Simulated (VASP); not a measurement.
# Cd2SeS (P3m1) in VASP: single point with r2SCAN

Aim: the single point of Cd2SeS with r2SCAN.

All numbers are computed with VASP 6.6.1; they aren't measurements. Logs are shortened: lines on timing, memory, paths and dates and some standing lists are left out, and cuts for length are marked.

### Step 1. The cell of the first run

Symmetry: P3m1, No. 156, trigonal system. The conventional cell has a = 4.174 Å, b = 4.174 Å, c = 6.805 Å, α = 90.00°, β = 90.00°, γ = 120.00°. Around S (site symmetry 3m) lie 4 Cd at 2.50 to 2.52 Å. Se (site symmetry 3m) is surrounded by 4 Cd at 2.59 to 2.61 Å. Cd (site symmetry 3m) is surrounded by 1 S at 2.50 Å and 3 Se at 2.59 Å. Around Cd (site symmetry 3m) lie 3 S at 2.52 Å and 1 Se at 2.61 Å.

The cell was built by a generator and needn't be a form met in nature.

### Step 2. Single point, r2SCAN (hydrostatic strain -1.8%)

Input file POSCAR:

```
Cd2SeS
1.0
    4.1740344123      0.0000000000      0.0000000000
   -2.0870172061      3.6148198373      0.0000000000
    0.0000000000      0.0000000000      6.8046959301
S Se Cd
1 1 2
Direct
    0.6666666667      0.3333333333      0.0035749055
    0.3333333333      0.6666666667      0.4972459124
    0.6666666667      0.3333333333      0.6357827546
    0.3333333333      0.6666666667      0.1133964275
```

Input file INCAR.step1:

```
ALGO = Normal
EDIFF = 1E-4
ENCUT = 520
GGA = PE
ISMEAR = 0
LASPH = T
LCHARG = F
LREAL = F
LWAVE = T
NBANDS = 26
NELM = 100
PREC = Accurate
SIGMA = 0.01
```

Input file INCAR.step2:

```
ALGO = Normal
EDIFF = 1E-7
ENCUT = 520
ISIF = 2
ISMEAR = 0
ISTART = 1
LASPH = T
LCHARG = F
LMIXTAU = T
LREAL = F
LWAVE = F
METAGGA = R2SCAN
NBANDS = 26
NELM = 100
PREC = Accurate
SIGMA = 0.01
```

Input file KPOINTS:

```
k-points
0
Gamma
  12 12 4
```

Potentials or basis: VASP PAW PBE potentials, release 64 (S, Se, Cd).

Run with:

```
cat potpaw_PBE.64/S/POTCAR potpaw_PBE.64/Se/POTCAR potpaw_PBE.64/Cd/POTCAR > POTCAR
cp INCAR.step1 INCAR
mpirun -np 1 vasp_std > vasp.out
cp INCAR.step2 INCAR
mpirun -np 1 vasp_std > vasp.out
```

OUTCAR:

```text
EDIFF = 1E-7
   ENCUT = 520
   ISIF = 2
   ISMEAR = 0
   ISTART = 1
   LASPH = T
   LREAL = F
   METAGGA = R2SCAN
   NELM = 100
   PREC = Accurate

 ion  position               nearest neighbor table
   1  0.667  0.333  0.004-   3 2.50   4 2.52   4 2.52   4 2.52
   2  0.333  0.667  0.497-   3 2.59   3 2.59   3 2.59   4 2.61
   3  0.667  0.333  0.636-   1 2.50   2 2.59   2 2.59   2 2.59
   4  0.333  0.667  0.113-   1 2.52   1 2.52   1 2.52   2 2.61

  LATTYP: Found a hexagonal cell.
 ALAT       =     4.1740344123
 C/A-ratio  =     1.6302443291

  Lattice vectors:

 A1 = (   4.1740344123,   0.0000000000,   0.0000000000)
 A2 = (  -2.0870172061,   3.6148198373,   0.0000000000)
 A3 = (   0.0000000000,   0.0000000000,   6.8046959301)

Analysis of symmetry for initial positions (statically):
=====================================================================
 Subroutine PRICEL returns:
 Original cell was already a primitive cell.

 Routine SETGRP: Setting up the symmetry group for a
 hexagonal supercell.

 Subroutine GETGRP returns: Found  6 space group operations
 (whereof  6 operations were pure point group operations)
 out of a pool of 24 trial point group operations.

The static configuration has the point symmetry C_3v.

Analysis of symmetry for dynamics (positions and initial velocities):
=====================================================================
 Subroutine PRICEL returns:
 Original cell was already a primitive cell.

 Routine SETGRP: Setting up the symmetry group for a
 hexagonal supercell.

 Subroutine GETGRP returns: Found  6 space group operations
 (whereof  6 operations were pure point group operations)
 out of a pool of 24 trial point group operations.

The dynamic configuration has the point symmetry C_3v.

 Subroutine INISYM returns: Found  6 space group operations
 (whereof  6 operations are pure point group operations),
 and found     1 'primitive' translations

----------------------------------------------------------------------------------------

                                     Primitive cell

  volume of cell :     102.6719

  direct lattice vectors                    reciprocal lattice vectors
     4.174034412  0.000000000  0.000000000     0.239576367  0.138319480  0.000000000
    -2.087017206  3.614819837  0.000000000     0.000000000  0.276638960  0.000000000
     0.000000000  0.000000000  6.804695930     0.000000000  0.000000000  0.146957338

  length of vectors
     4.174034412  4.174034412  6.804695930     0.276638960  0.276638960  0.146957338

  position of ions in fractional coordinates (direct lattice)
     0.666666667  0.333333333  0.003574906
     0.333333333  0.666666667  0.497245912
     0.666666667  0.333333333  0.635782755
     0.333333333  0.666666667  0.113396427

  ion indices of the primitive-cell ions
   primitive index   ion index
                 1           1
                 2           2
                 3           3
                 4           4

----------------------------------------------------------------------------------------

 KPOINTS: k-points

Automatic generation of k-mesh.
 Grid dimensions read from file:
 generate k-points for:   12   12    4

 Generating k-lattice:

  Cartesian coordinates                     Fractional coordinates (reciprocal lattice)
     0.019964697  0.011526623  0.000000000     0.083333333  0.000000000  0.000000000
     0.000000000  0.023053247  0.000000000     0.000000000  0.083333333  0.000000000
     0.000000000  0.000000000  0.036739335     0.000000000  0.000000000  0.250000000

  Length of vectors
     0.023053247  0.023053247  0.036739335

  Shift w.r.t. Gamma in fractional coordinates (k-lattice)
     0.000000000  0.000000000  0.000000000

 Subroutine IBZKPT returns following result:
 ===========================================

 Found     69 irreducible k-points:

 Following reciprocal coordinates:
            Coordinates               Weight
  0.000000  0.000000  0.000000      1.000000
  0.083333 -0.000000  0.000000      6.000000
  0.166667  0.000000  0.000000      6.000000
  0.250000  0.000000  0.000000      6.000000
  0.333333  0.000000  0.000000      6.000000
  0.416667 -0.000000  0.000000      6.000000
[... 16 lines left out ...]
  0.166667  0.000000  0.250000      6.000000
  0.000000  0.166667  0.250000      6.000000
 [... further k-points ...]
   k-points           NKPTS =     69   k-points in BZ     NKDIM =     69   number of bands    NBANDS=     26
   number of dos      NEDOS =    301   number of ions     NIONS =      4
   total plane-waves  NPLWV =  55296
   dimension x,y,z NGX =    32 NGY =   32 NGZ =   54
   dimension x,y,z NGXF=    64 NGYF=   64 NGZF=  108
   ions per type =               1   1   2
   NGX,Y,Z   is equivalent  to a cutoff of  12.75, 12.75, 13.19 a.u.
   NGXF,Y,Z  is equivalent  to a cutoff of  25.49, 25.49, 26.39 a.u.
 SYSTEM =  unknown system
   PREC   = accura    normal or accurate (medium, high low for compatibility)
   ISTART =      1    job   : 0-new  1-cont  2-samecut
   ICHARG =      0    charge: 1-file 2-atom 10-const
   ISPIN  =      1    spin polarized calculation?
   LNONCOLLINEAR =      F non collinear calculations
   LSORBIT =      F    spin-orbit coupling
   LASPH  =      T    aspherical Exc in radial PAW
   ENCUT  =  520.0 eV  38.22 Ry    6.18 a.u.   7.76  7.76 12.65*2*pi/ulx,y,z
   NELM   =    100;   NELMIN=  2; NELMDL=  0     # of ELM steps
   EDIFF  = 0.1E-06   stopping-criterion for ELM
   LREAL  =      F    real-space projection
   EDIFFG = 0.1E-05   stopping-criterion for IOM
   NSW    =      0    number of steps for IOM
   IBRION =     -1    ionic relax: 0-MD 1-quasi-New 2-CG
   NFREE  =      0    steps in history (QN), initial steepest desc. (CG)
   ISIF   =      2    stress and relaxation
   ISYM   =      2    0-nonsym 1-usesym 2-fastsym
   POTIM  = 0.5000    time-step for ionic-motion
   TEBEG  =    0.0;   TEEND  =   0.0 temperature during run
   PSTRESS=    0.0 pullay stress
   NELECT =      36.0000    total number of electrons
   NUPDOWN=      -1.0000    fix difference up-down
   EMIN   =  10.00;   EMAX   =-10.00  energy-range for DOS
   EFERMI =   0.00;   METHOD = LEGACY
   ISMEAR =     0;   SIGMA  =   0.01  broadening in eV -4-tet -1-fermi 0-gaus
   EFERMI_NEDOS =   21; number of points for ismear=-14 and -15
   IALGO  =     38    algorithm
   IMIX   =      4    mixing-type and parameters
     AMIX     =   0.40;   BMIX     =  1.00
     AMIX_MAG =   1.60;   BMIX_MAG =  1.00
  volume/ion in A,a.u.               =      25.67       173.22
  Fermi-wavevector in a.u.,A,eV,Ry     =   1.154406  2.181511 18.131844  1.332653
  Thomas-Fermi vector in A             =   2.291043
   LORBIT       =      0    0 simple, 1 ext, 2 COOP (PROOUT), +10 PAW based schemes
   METAGGA = R2SCAN    functional components
   LHFCALC =     F    Hartree Fock is set to
   AEXX    =    0.0000 exact exchange contribution
   IVDW    =     0    specifies the selected vdW correction
   LEPSILON=     F    determine dielectric tensor
   LRPA    =     F    only Hartree local field effects (RPA)
 non-spin polarized calculation
 Gauss-broadening in eV      SIGMA  =   0.01
  energy-cutoff  :      520.00
  volume of cell :      102.67
 maximum number of plane-waves:      2798
 NGX is ok and might be reduce to    32
   NGX = 15   NGY = 15   NGZ = 25

 number of electron      36.0000003 magnetization

 Free energy of the ion-electron system (eV)
  ---------------------------------------------------
  ext. energy  EPLUGINS =         0.00000000
  ---------------------------------------------------
  free energy    TOTEN  =       -65.50860472 eV

  energy without entropy =      -65.50860472  energy(sigma->0) =      -65.50860472

 E-fermi :   1.3212     XC(G=0):  -9.7178

 val. band max:        1.2059020868   @ k =   0.0000   0.0000   0.0000
 cond. band min:       2.5350186299   @ k =   0.0000   0.0000   0.0000
 fundamental gap:      1.3291165430
 Fermi energy:         1.3211580174

 k-point     1 :       0.0000    0.0000    0.0000
  band No.  band energies     occupation
      1     -12.0505      2.00000
      2     -11.6035      2.00000
      3      -7.1114      2.00000
      4      -7.1114      2.00000
      5      -7.0774      2.00000
      6      -6.9324      2.00000
[... 18 lines left out ...]
     25       8.9808      0.00000
     26       9.3721      0.00000

 k-point     2 :       0.0833   -0.0000    0.0000
  band No.  band energies     occupation
      1     -12.0253      2.00000
      2     -11.5916      2.00000
      3      -7.0990      2.00000
      4      -7.0985      2.00000
      5      -7.0639      2.00000
      6      -6.9202      2.00000
[... 18 lines left out ...]
     25       9.1475      0.00000
     26       9.2455      0.00000

 k-point     3 :       0.1667    0.0000    0.0000
  band No.  band energies     occupation
      1     -11.9553      2.00000
      2     -11.5598      2.00000
      3      -7.0663      2.00000
      4      -7.0645      2.00000
      5      -7.0201      2.00000
      6      -6.8870      2.00000
[... 18 lines left out ...]
     25       9.0160      0.00000
     26       9.5961      0.00000

 k-point     4 :       0.2500    0.0000    0.0000
  band No.  band energies     occupation
      1     -11.8562      2.00000
      2     -11.5189      2.00000
      3      -7.0283      2.00000
      4      -7.0257      2.00000
      5      -6.9392      2.00000
      6      -6.8420      2.00000
[... 18 lines left out ...]
     25       9.5256      0.00000
     26       9.8541      0.00000
[... 496 lines left out ...]
      1     -11.9636      2.00000
      2     -11.6501      2.00000
      3      -7.0956      2.00000
      4      -7.0939      2.00000
      5      -7.0204      2.00000
      6      -6.9300      2.00000
[... 18 lines left out ...]
     25       8.8585      0.00000
     26       9.0840      0.00000

 k-point    23 :       0.1667    0.0000    0.2500
  band No.  band energies     occupation
      1     -11.8991      2.00000
      2     -11.6112      2.00000
      3      -7.0657      2.00000
      4      -7.0587      2.00000
      5      -6.9749      2.00000
      6      -6.9009      2.00000
[... 18 lines left out ...]
     25       9.1491      0.00000
     26       9.2270      0.00000

 k-point    24 :       0.0000    0.1667    0.2500
  band No.  band energies     occupation
      1     -11.8991      2.00000
      2     -11.6112      2.00000
      3      -7.0614      2.00000
      4      -7.0533      2.00000
      5      -6.9972      2.00000
      6      -6.8952      2.00000
[... 18 lines left out ...]
     25       9.2295      0.00000
     26       9.3302      0.00000

 [... further k-points ...]
[... 5 lines left out ...]
  --------------------------------------------------------------------------------------
  -------------------------------------------------------------------------------------
  Total        2.3597866      2.3597866      2.4281887      0.0000000     -0.0000000      0.0000000
  in kB       36.8240801     36.8240801     37.8914842      0.0000000     -0.0000000      0.0000000
  external PRESSURE =      37.1798814 kB  Pullay stress =       0.0000000 kB

 VOLUME and BASIS-vectors are now :
 -----------------------------------------------------------------------------
  energy-cutoff  :      520.00
  volume of cell :      102.67
      direct lattice vectors                 reciprocal lattice vectors
     4.174034412  0.000000000  0.000000000     0.239576367  0.138319480  0.000000000
    -2.087017206  3.614819837  0.000000000     0.000000000  0.276638960  0.000000000
     0.000000000  0.000000000  6.804695930     0.000000000  0.000000000  0.146957338

 POSITION                                       TOTAL-FORCE (eV/Angst)
 -----------------------------------------------------------------------------------
      2.08702      1.20494      0.02433        -0.000000      0.000000      0.006736
     -0.00000      2.40988      3.38361        -0.000000      0.000000     -0.001815
      2.08702      1.20494      4.32631         0.000000     -0.000000     -0.003142
     -0.00000      2.40988      0.77163        -0.000000     -0.000000     -0.001778
 -----------------------------------------------------------------------------------
    total drift:                                0.000000     -0.000001     -0.000471

  FREE ENERGIE OF THE ION-ELECTRON SYSTEM (eV)
  ---------------------------------------------------
  free  energy   TOTEN  =       -65.5086047200 eV

  energy  without entropy=      -65.5086047200  energy(sigma->0) =      -65.50860472
```

Wall time 8.2 min (1 thread of Intel Xeon Platinum 8488C (Sapphire Rapids), shared host); peak memory 0.36 GiB.

Results:

| Item | Value |
| --- | --- |
| Free energy | -65.5086 eV |
| Pressure | 3.7 GPa |
| Largest force | 0.007 eV/Å |
| Band gap on the k mesh | 1.33 eV, direct |

Forces in eV/Å, atoms in the order of the input:
```
S    0.000  0.000  0.007
Se   0.000  0.000 -0.002
Cd   0.000  0.000 -0.003
Cd   0.000  0.000 -0.002
```

Caveat: the PAW data sets were made with another functional, which shifts forces and pressure a little. A k mesh can miss the band edges.
